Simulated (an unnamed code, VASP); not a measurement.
# W2CF2 (W2CF2 MXene monolayer): VASP beside the unnamed code, part 2 of 2

One calculation is typed for both programs; each brings its own data sets. How far apart do they land? The cell is taken from a series of runs on this material, whose earlier steps may have relaxed, scaled, displaced or heated it; both programs get it as it stands.

VASP 6.6.1 and the unnamed code.

So far: Starting point; VASP: single point, PBE with D3(BJ); the unnamed code: single point, PBE with D3(BJ); Side by side.

### 5. VASP: single point, PBE, spin-orbit coupling

Level of this step: PBE, spin-orbit coupling, no spin polarisation; plane waves and PAW (F, W, C) (VASP).

With cell and atoms fixed, the geometry can't cause a difference; cores, projectors, grids and the points listed under the comparison can.

File INCAR:

```
SYSTEM = W2CF2
PREC = Accurate
ENCUT = 520
EDIFF = 1E-06
NELM = 200
ISMEAR = -1
SIGMA = 0.05
LREAL = .FALSE.
ALGO = Normal
GGA = PE
LNONCOLLINEAR = .TRUE.
MAGMOM = 0 0 0 0 0 0 0 0 0 0 0 0 0 0 0
NBANDS = 42
GGA_COMPAT = .FALSE.
LASPH = .TRUE.
LSORBIT = .TRUE.
LMAXMIX = 4
LORBIT = 11
LWAVE = .FALSE.
LCHARG = .FALSE.
ISIF = 2
LDIPOL = .TRUE.
IDIPOL = 3
DIPOL = 0.5 0.5 0.5
LVHAR = .TRUE.
NELMDL = -8
KPAR = 2
```

File POSCAR:

```
W2CF2
1.0
    3.2899303323      0.0000000000      0.0000000000
   -1.6449651662      2.8491632445      0.0000000000
    0.0000000000      0.0000000000     22.5637938900
F W C
2 2 1
Direct
    0.3333333333      0.6666666667      0.3988690928
    0.6666666667      0.3333333333      0.6011309072
    0.6666666667      0.3333333333      0.4589295132
    0.3333333333      0.6666666667      0.5410704868
    0.0000000000      0.0000000000      0.5000000000
```

File KPOINTS:

```
Automatic mesh
0
Gamma
12 12 1
0 0 0
```

The projector-augmented-wave data sets are F, W and C (PBE family, release 64).

Started as:

```console
mpirun -np 2 vasp_ncl
```

Numbers of over 12 decimals in the logs are rounded to 6 here.

Output:

```text
[... set-up lines as in an earlier step ...]
 entering main loop
       N       E                     dE             d eps       ncg     rms          rms(c)
DAV:   1     0.261593921751E+03    0.26159E+03   -0.12234E+04  1668   0.113E+03
DAV:   2    -0.138862194414E+02   -0.27548E+03   -0.26506E+03  2310   0.294E+02
DAV:   3    -0.486048674613E+02   -0.34719E+02   -0.34089E+02  1946   0.112E+02
DAV:   4    -0.496237145309E+02   -0.10188E+01   -0.10080E+01  2184   0.204E+01
[...]
DAV:  24    -0.432110308780E+02   -0.98797E-05   -0.16460E-07  1248   0.200E-03    0.564E-04
DAV:  25    -0.432110343643E+02   -0.34862E-05   -0.74185E-08  1124   0.121E-03    0.216E-04
DAV:  26    -0.432110348566E+02   -0.49226E-06   -0.15171E-08   952   0.633E-04
   1 F= -.43211035E+02 E0= -.43208619E+02  d E =-.483243E-02  mag=    -0.0000     0.0000    -0.0000
```

Parts of OUTCAR (step 5):

```text
  Total        0.8107906      0.8107906      0.0770345     -0.0000000      0.0000000      0.0000000
  in kB        6.1419057      6.1419057      0.5835524     -0.0000000      0.0000000      0.0000000
  external PRESSURE =       4.2891213 kB  Pullay stress =       0.0000000 kB

 POSITION                                       TOTAL-FORCE (eV/Angst)
 -----------------------------------------------------------------------------------
     -0.00000      1.89944      9.00000        -0.000000     -0.000000     -0.054258
      1.64497      0.94972     13.56379         0.000000      0.000000      0.054258
      1.64497      0.94972     10.35519         0.000000     -0.000000      0.033978
     -0.00000      1.89944     12.20860         0.000000      0.000000     -0.033978
      0.00000      0.00000     11.28190         0.000000      0.000000     -0.000000
 -----------------------------------------------------------------------------------
    total drift:                                0.000000      0.000000     -0.000000

  FREE ENERGIE OF THE ION-ELECTRON SYSTEM (eV)
  ---------------------------------------------------
  free  energy   TOTEN  =       -43.2110348566 eV

  energy  without entropy=      -43.2062024261  energy(sigma->0) =      -43.20861864

 magnetization (x)
# of ion       s       p       d       tot
------------------------------------------
    1        0.000  -0.000   0.000  -0.000
    2        0.000  -0.000   0.000  -0.000
    3        0.000   0.000   0.000   0.000
    4        0.000   0.000   0.000   0.000
    5       -0.000   0.000   0.000  -0.000
--------------------------------------------------
tot          0.000  -0.000   0.000  -0.000

 magnetization (y)
# of ion       s       p       d       tot
------------------------------------------
    1       -0.000  -0.000   0.000  -0.000
    2       -0.000   0.000   0.000   0.000
    3        0.000   0.000  -0.000  -0.000
    4        0.000   0.000  -0.000  -0.000
    5        0.000   0.000   0.000   0.000
--------------------------------------------------
tot         -0.000   0.000  -0.000  -0.000

 magnetization (z)
# of ion       s       p       d       tot
------------------------------------------
    1        0.000   0.000   0.000   0.000
    2        0.000   0.000   0.000   0.000
    3        0.000   0.000   0.000   0.000
    4        0.000   0.000   0.000   0.000
    5        0.000   0.000   0.000   0.000
--------------------------------------------------
tot          0.000   0.000   0.000   0.000

[... 1 part as in an earlier step ...]

[... 2 further parts left out ...]
[key lines of the parts left out:]
E-fermi :  -1.3224
```

### 6. The unnamed code: single point, PBE, spin-orbit coupling

The same cell, functional, mesh and smearing now go to the unnamed code, which takes its cutoff from its data sets.

The cell is taken from a series of runs on this material, whose earlier steps may have relaxed, scaled, displaced or heated it; both programs get it as it stands.

File input.yaml:

```yaml
crystal:
  lattice:
    - [3.2899303323, 0.0, 0.0]
    - [-1.6449651662, 2.8491632445, 0.0]
    - [0.0, 0.0, 22.56379389]
  atoms:
    - { symbol: F, position: [0.3333333333, 0.6666666667, 0.3988690928] }
    - { symbol: W, position: [0.6666666667, 0.3333333333, 0.4589295132] }
    - { symbol: C, position: [0.0, 0.0, 0.5] }
    - { symbol: W, position: [0.3333333333, 0.6666666667, 0.5410704868] }
    - { symbol: F, position: [0.6666666667, 0.3333333333, 0.6011309072] }
kpoints:
  mp_grid: { grid: [12, 12, 1] }
  band_path:
    path: [[0, 0, 0], [0.5, 0, 0], [0.33333333, 0.33333333, 0], [0, 0, 0]]
    npoints: 16
hamiltonian:
  xc: pbe
  pseudopotentials: { kind: paw_fr }
magnetization:
  noncollinear: true
  spin_orbit: true
scf:
  occupations: { method: fermi_dirac, width: 0.05 }
  convergence: { dr2_threshold: 1.0e-09 }
efield:
  axis: 3
  dipole_correction: true
  ramp_position: 0.97
  ramp_width: 0.06
  amplitude: 0
output:
  write_potential: true
  write_density: true
  volumetric_format: npy
```

Started as:

```console
dft run input.yaml --threads 4 --pin off --max-ram 6144MiB --backend cpu --events-out ev --progress --plain --runs-dir out
```

Output:

```text
[...]
non-collinear run that drives no moment, with spin-orbit: no starting moment large enough to seed its density (crystal.atoms[].spin), no starting occupations that ask for one, no magnetisation constraint and no magnetic field, so the semilocal B_xc is pinned to zero
Crystal: 5 atoms, lattice volume = 211.503 Å³
[...]
k-point 1: bands = [... 42 lower, -1.9539, -1.9539, 0.8632, 0.8632, 1.4317, 1.4317, 2.0870, 2.0870, ... 6 higher]
  k-point 2: bands = [... 42 lower, -1.5625, -1.5625, 0.7687, 0.7687, 1.7699, 1.7699, 2.1667, 2.1667, ... 6 higher]
  k-point 18: bands = [... 42 lower, -0.8446, -0.8446, -0.6451, -0.6451, 2.3684, 2.3684, 2.6316, 2.6316, ... 6 higher]
[key lines of the parts left out:]
SCF converged after 13 iterations
Magnetization: |M| = 0.0000 μB,  M = (+0.0000, +0.0000, +0.0000) μB
Free energy (F): -22684.921514 eV
Fermi energy:    1.304419 eV
Dipole field:    D = 0.000002 V/Å  (p = 0.000002 e·Å, saw-weighted, corrected)
Work function:   Φ+ = 4.3464 eV   Φ− = 4.3465 eV
```

The job ended after 53 s (4 threads of Arm Neoverse V2, shared host).

### 7. Side by side

What differs besides the data sets and the points named for the pairs above, as far as they apply: spin-orbit coupling enters by fully relativistic files in the unnamed code and inside the spheres in VASP; the data sets hold 46 valence electrons in the unnamed code (on its fully relativistic PAW (standard-fr) files) and 30 in VASP. Total energies have different zeros and are not compared.

The two programs side by side:

```
                                   quantity  unnamed  VASP  difference
 work function, lower of the two faces (eV)    4.35  4.43       -0.08
work function, higher of the two faces (eV)    4.35  4.43       -0.08
```

Where the cell holds vacuum, a pressure given here is an average over it and none of the material.

### 8. Outcome

| Quantity | Value |
| --- | --- |
| difference in work function, lower of the two faces (single point, PBE with D3(BJ)) | -0.061 eV |
| difference in work function, lower of the two faces (single point, PBE, spin-orbit coupling) | -0.079 eV |

**Reading.** The difference in work function, lower of the two faces is -0.061 eV (single point, PBE with D3(BJ)). The data sets hold unlike numbers of valence electrons (46 in the unnamed code and 30 in VASP), so part of the differences may come from the potentials. How closely two codes agree says nothing of how well the functional describes the real material.

[Lines on the potential files, build, host, timing and source positions are cut from VASP's logs without a mark.]

[Logs are printed without paths, hosts, clocks, repeated set-up lines and the standing remarks that a program may print on its own settings, such as how far it seeks lower states.]

[Hosts, paths, dates, database ids (printed as entryN), source tags and the programs' standing remarks are cut or masked in the printed files.]

[VASP runs that did not converge can be left out without a line of their own.]
